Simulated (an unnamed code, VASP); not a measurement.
# Cross-check of TiPt (Ti-Pt-Pt-Ti stack, (100) layers) between VASP and the unnamed code, part 2 of 2

One calculation is typed for both programs; each brings its own data sets. How far apart do they land? Of the first pair: The structure shown is the start of the unnamed-code relaxation below; VASP solves that cell, so the two are compared at the walk's first step.

VASP 6.6.1 and the unnamed code.

So far. Step 3 (VASP: single point, PBEsol, start cell, pair 1): The run ends at a pressure of -1.55 GPa, with forces up to 1.7 eV/Å.

## 6. VASP: single point, PBEsol, relaxed cell, pair 2

Level of this step: PBEsol; plane waves and PAW (Ti_sv, Pt) (VASP).

The same cell, functional, mesh and smearing now go to VASP, with its own data sets.

INCAR reads:

```
SYSTEM = TiPt
PREC = Accurate
ENCUT = 400
EDIFF = 1E-06
NELM = 120
ISMEAR = 0
SIGMA = 0.1
LREAL = .FALSE.
ALGO = Normal
GGA = PS
NBANDS = 28
LASPH = .TRUE.
LORBIT = 11
LWAVE = .FALSE.
LCHARG = .FALSE.
ISIF = 2
LDIPOL = .TRUE.
IDIPOL = 3
DIPOL = 0.5 0.5 0.237
LVHAR = .TRUE.
GGA_COMPAT = .FALSE.
NELMDL = -8
KPAR = 2
```

POSCAR reads:

```
TiPt
1.0
    2.7366152487      0.0000000000      0.0000000000
    0.0000000000      2.7366152487      0.0000000000
    0.0000000000      0.0000000000     35.5600002624
Ti Pt
2 2
Direct
    0.0000000000      0.0000000000      0.1554512537
    0.5000000000      0.5000000000      0.3192394065
    0.5000000000      0.5000000000      0.2070550276
    0.0000000000      0.0000000000      0.2676356326
```

KPOINTS reads:

```
Automatic mesh
0
Gamma
8 8 1
0 0 0
```

The projector-augmented-wave data sets are Ti_sv and Pt (PBE family, release 64).

Launch:

```
> mpirun -np 2 vasp_std
```

Numbers of over 12 decimals in the logs are rounded to 6 here.

The program printed:

```text
[banner, memory and clock lines left out]
running    2 mpi-ranks, on    1 nodes
[...]
[... a notice as in an earlier step ...]

 LDA part: xc-table for (Slater+PW92), standard interpolation
 POSCAR, INCAR and KPOINTS ok, starting setup
[...]
entering main loop
       N       E                     dE             d eps       ncg     rms          rms(c)
DAV:   1     0.358513563062E+03    0.35851E+03   -0.19336E+04  1064   0.114E+03
DAV:   2     0.100567396613E+02   -0.34846E+03   -0.33821E+03  1048   0.337E+02
DAV:   3    -0.291255474313E+02   -0.39182E+02   -0.38136E+02  1388   0.103E+02
DAV:   4    -0.338274149362E+02   -0.47019E+01   -0.46493E+01  1252   0.298E+01
[...]
DAV:  26    -0.305296658245E+02   -0.13185E-05   -0.59461E-08   484   0.967E-04    0.170E-04
DAV:  27    -0.305296672790E+02   -0.14545E-05   -0.50316E-08   484   0.655E-04    0.101E-04
DAV:  28    -0.305296679439E+02   -0.66490E-06   -0.24648E-08   476   0.521E-04
   1 F= -.30529668E+02 E0= -.30515168E+02  d E =-.289998E-01
```

OUTCAR, selected parts (step 6):

```text
  Total       -0.2114391     -0.2114391     -0.2160890      0.0000000      0.0000000      0.0000000
  in kB       -1.2720574     -1.2720574     -1.3000316      0.0000000      0.0000000      0.0000000
  external PRESSURE =      -1.2813822 kB  Pullay stress =       0.0000000 kB

 POSITION                                       TOTAL-FORCE (eV/Angst)
 -----------------------------------------------------------------------------------
      0.00000      0.00000      5.52785        -0.000000      0.000000     -0.003329
      1.36831      1.36831     11.35215         0.000000      0.000000      0.003329
      1.36831      1.36831      7.36288        -0.000000     -0.000000      0.012503
      0.00000      0.00000      9.51712        -0.000000      0.000000     -0.012503
 -----------------------------------------------------------------------------------
    total drift:                                0.000000      0.000000      0.000099

  FREE ENERGIE OF THE ION-ELECTRON SYSTEM (eV)
  ---------------------------------------------------
  free  energy   TOTEN  =       -30.5296679439 eV

  energy  without entropy=      -30.5006681058  energy(sigma->0) =      -30.51516802

[... 1 part as in an earlier step ...]

[... 2 further parts left out ...]
[key lines of the parts left out:]
E-fermi :  -1.0920
```

The run ends at a pressure of -0.13 GPa, with forces up to 0.013 eV/Å.

## 7. Side by side

What differs besides the data sets and the points named for the pairs above, as far as they apply: the data sets hold 60 valence electrons in the unnamed code (on its PAW soft_1 files) and 44 in VASP. Total energies have different zeros and are not compared.

The largest component of a force difference here is 12 meV/Å. Where the cell holds vacuum, a pressure given here is an average over it and none of the material.

## 8. The unnamed code: relaxation, PBEsol

The two programs are compared at the cell with which this relaxation starts, whose forces are those of its first step.

The structure compared here is the start of the unnamed-code relaxation; VASP solves that cell, so the two are compared at the walk's first step.

input.yaml reads:

```yaml
crystal:
  lattice:
    - [2.7400994012, 0.0, 0.0]
    - [0.0, 2.7400994012, 0.0]
    - [0.0, 0.0, 35.5600002624]
  atoms:
    - { symbol: Ti, position: [0.0, 0.0, 0.1557636469] }
    - { symbol: Pt, position: [0.5, 0.5, 0.2071850094] }
    - { symbol: Pt, position: [0.0, 0.0, 0.2675056508] }
    - { symbol: Ti, position: [0.5, 0.5, 0.3189270133] }
  periodic: [true, true, false]
kpoints:
  mp_grid: { grid: [9, 9, 1] }
hamiltonian:
  xc: pbesol
  pseudopotentials: { kind: paw, paw: { folder: soft_1 }, xc_functional: pbe }
scf:
  occupations: { method: methfessel_paxton, width: 0.2 }
output:
  forces: true
  stress: true
  eigenvalues: true
relax:
  adjacent_minimum: "off"
  f_tol: 0.001
  max_steps: 60
  cell: { stress_2d_tol: 0.002 }
```

Launch:

```
> dft run input.yaml --threads 4 --pin off --max-ram 12288MiB --backend cpu --events-out ev --progress --plain --runs-dir out
```

The program printed:

```text
[...]
Crystal: 4 atoms, lattice volume = 266.990 Å³
Basis set: ecut = 420 eV, 5291 PW (Γ), exchange–correlation on 40×40×480 points (8 copies of the dense FFT grid, shifted against one another)
Bands: 36, of which v1, the nominal top of the filled ones, is band 30 counted from 1 (29 counted from 0)
Symmetry: 16 space group operations
[...]
k-points: 15 of 81
[...]
--- Relaxed structure (7 steps of the walk, 7 accepted, 2 SCFs on fresh bases) ---
[...]
cell:  # Å, volume = 263.6241 Å³
    - [2.722774, 0, 0]
    - [0, 2.722774, 0]
    - [0, 0, 35.5600002624]
  atoms:
    - { symbol: Ti, position: [0, 0, 0.154731] }
    - { symbol: Pt, position: [0.5, 0.5, 0.207122] }
    - { symbol: Pt, position: [0, 0, 0.267568] }
    - { symbol: Ti, position: [0.5, 0.5, 0.319959] }
[key lines of the parts left out:]
SCF converged after 9 iterations
Free energy (F): -29718.472280 eV
Fermi energy:    -4.592379 eV
P = ½ c Tr σ = 0.0001 N/m
```

Elapsed: 27 s, on 4 threads of Arm Neoverse V1, shared host; peak memory 0.69 GiB.

## 9. VASP: single point, PBEsol, start cell, pair 3

The same cell, functional, mesh and smearing now go to VASP, with its own data sets.

INCAR: that of step 6 with these lines changed.

```diff
@@ -5,4 +5,4 @@
 NELM = 120
-ISMEAR = 0
-SIGMA = 0.1
+ISMEAR = 1
+SIGMA = 0.2
 LREAL = .FALSE.
```

POSCAR reads:

```
TiPt
1.0
    2.7400990000      0.0000000000      0.0000000000
    0.0000000000      2.7400990000      0.0000000000
    0.0000000000      0.0000000000     35.5600000000
Ti Pt
2 2
Direct
    0.0000000000      0.0000000000      0.1557636389
    0.5000001825      0.5000001825      0.3189270247
    0.5000001825      0.5000001825      0.2071850112
    0.0000000000      0.0000000000      0.2675056524
```

KPOINTS reads:

```
Automatic mesh
0
Gamma
9 9 1
0 0 0
```

Launch:

```
> mpirun -np 2 vasp_std
```

The program printed:

```text
[... set-up lines as in an earlier step ...]
 entering main loop
       N       E                     dE             d eps       ncg     rms          rms(c)
DAV:   1     0.369590918157E+03    0.36959E+03   -0.19307E+04  1032   0.114E+03
DAV:   2     0.139914824898E+02   -0.35560E+03   -0.34530E+03   988   0.344E+02
DAV:   3    -0.282745925223E+02   -0.42266E+02   -0.40687E+02  1424   0.107E+02
DAV:   4    -0.337731050684E+02   -0.54985E+01   -0.54189E+01  1268   0.320E+01
[...]
DAV:  26    -0.304986241516E+02   -0.20192E-05   -0.72989E-08   520   0.733E-04    0.210E-04
DAV:  27    -0.304986253658E+02   -0.12142E-05   -0.48001E-08   492   0.641E-04    0.696E-05
DAV:  28    -0.304986259275E+02   -0.56168E-06   -0.27474E-08   476   0.466E-04
   1 F= -.30498626E+02 E0= -.30500759E+02  d E =0.639920E-02
```

From OUTCAR (step 9):

```text
  Total       -0.5465002     -0.5465002      0.2668183      0.0000000      0.0000000      0.0000000
  in kB       -3.2794927     -3.2794927      1.6011499      0.0000000      0.0000000      0.0000000
  external PRESSURE =      -1.6526118 kB  Pullay stress =       0.0000000 kB

 POSITION                                       TOTAL-FORCE (eV/Angst)
 -----------------------------------------------------------------------------------
      0.00000      0.00000      5.53895         0.000000      0.000000     -0.119276
      1.37005      1.37005     11.34104         0.000000     -0.000000      0.119276
      1.37005      1.37005      7.36750         0.000000      0.000000      0.101966
      0.00000      0.00000      9.51250         0.000000     -0.000000     -0.101966
 -----------------------------------------------------------------------------------
    total drift:                               -0.001022     -0.001022      0.001136

  FREE ENERGIE OF THE ION-ELECTRON SYSTEM (eV)
  ---------------------------------------------------
  free  energy   TOTEN  =       -30.4986259275 eV

  energy  without entropy=      -30.5050251257  energy(sigma->0) =      -30.50075899

[... 1 part as in an earlier step ...]

[... 2 further parts left out ...]
[key lines of the parts left out:]
E-fermi :  -1.1006
```

The run ends at a pressure of -0.17 GPa, with forces up to 0.12 eV/Å.

## 10. Side by side

What differs besides the data sets and the points named for the pairs above, as far as they apply: the data sets hold 60 valence electrons in the unnamed code (on its PAW soft_1 files) and 44 in VASP. Total energies have different zeros and are not compared.

Forces (eV/Å; atoms numbered as in POSCAR):

| atom | unnamed code x, y, z | VASP x, y, z |
| --- | --- | --- |
| Ti1 | 0.000, 0.000, -0.118 | 0.000, 0.000, -0.119 |
| Ti2 | 0.000, 0.000, 0.118 | 0.000, 0.000, 0.119 |
| Pt3 | 0.000, 0.000, 0.090 | 0.000, 0.000, 0.102 |
| Pt4 | 0.000, 0.000, -0.090 | 0.000, 0.000, -0.102 |

The forces differ by 5.0 meV/Å r.m.s., which is 7.7 % of the r.m.s. force of 0.064 eV/Å (both taken over all components). Where the cell holds vacuum, a pressure given here is an average over it and none of the material.

## 11. What came out

| Quantity | Value |
| --- | --- |
| r.m.s. force difference (single point, PBEsol, start cell, pair 1) | 0.94 % of the r.m.s. force |
| r.m.s. force difference (single point, PBEsol, relaxed cell, pair 2) | 5.2 meV/Å |
| r.m.s. force difference (single point, PBEsol, start cell, pair 3) | 5.0 meV/Å |

**Reading.** The r.m.s. force difference is 5.2 meV/Å (single point, PBEsol, relaxed cell, pair 2), within the 12 meV/Å picked in this series as the mark of a large difference. The data sets hold unlike numbers of valence electrons (60 in the unnamed code and 44 in VASP), so part of the differences may come from the potentials. 3 further pairs of this series are not shown here. Such differences can come from data sets, numerical settings and the points named under the comparisons, not from the functional's error against experiment.

[Lines on the potential files, build, host, timing and source positions are cut from VASP's logs without a mark.]

[Logs are printed without paths, hosts, clocks, repeated set-up lines and the standing remarks that a program may print on its own settings, such as how far it seeks lower states.]

[Hosts, paths, dates, database ids (printed as entryN), source tags and the programs' standing remarks are cut or masked in the printed files.]

[VASP runs that did not converge can be left out without a line of their own.]
